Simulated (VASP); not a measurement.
Method: optB86b-vdW, VASP's PBE PAW potentials (set 64) (plane waves; VASP).

VASP ran on this input.

INCAR:
```
SYSTEM = ZrS2
PREC = Accurate
ENCUT = 520
EDIFF = 1E-7
NELM = 100
ALGO = Normal
LREAL = .FALSE.
LASPH = .TRUE.
ISMEAR = 0
SIGMA = 0.05
GGA = MK
PARAM1 = 0.1234
PARAM2 = 1.0
LUSE_VDW = .TRUE.
AGGAC = 0.0
LMAXMIX = 4
LWAVE = .FALSE.
LCHARG = .FALSE.
ISIF = 4
IBRION = 2
NSW = 30
EDIFFG = -0.01
```

### POSCAR
```
ZrS2
1
    1.8287693424    -3.1675214384     0.0000000000
    1.8287693424     3.1675214384     0.0000000000
    0.0000000000     0.0000000000     5.8258452171
Zr S
1 2
Direct
  0.0000000000   0.0000000000   1.0000000000
  0.3333330000   0.6666670000   0.2501099565
  0.6666670000   0.3333330000   0.7498900435
```

File KPOINTS:
```
Automatic mesh
0
Gamma
7 7 4
0 0 0
```

POTCAR, in this order: Zr_sv S (PBE.64 set). Program: vasp_std.

**Question.** Predict the energy per atom (σ→0).

**Answer.** 
| Property | Result |
|---|---|
| energy per atom (σ→0) | -5.388 eV/atom |

OSZICAR:
```
...
       N       E                     dE             d eps       ncg     rms          rms(c)
DAV:   1    -0.161656003517E+02   -0.18865E-03   -0.76839E-03   912   0.732E-01    0.594E-02
DAV:   2    -0.161654967397E+02    0.10361E-03   -0.54604E-04  1104   0.139E-01    0.362E-02
DAV:   3    -0.161654829074E+02    0.13832E-04   -0.43132E-05  1168   0.474E-02    0.171E-02
DAV:   4    -0.161654782505E+02    0.46569E-05   -0.79072E-06  1264   0.211E-02    0.753E-03
DAV:   5    -0.161654778677E+02    0.38278E-06   -0.14483E-06  1264   0.850E-03    0.272E-03
DAV:   6    -0.161654778964E+02   -0.28719E-07   -0.79672E-08   744   0.205E-03
   2 F= -.16165478E+02 E0= -.16165478E+02  d E =-.662261E-04
```

The compound is ZrS2 in the 1T layered structure. This run relaxes it. Symmetry was kept, so distortions that lower it aren't found.
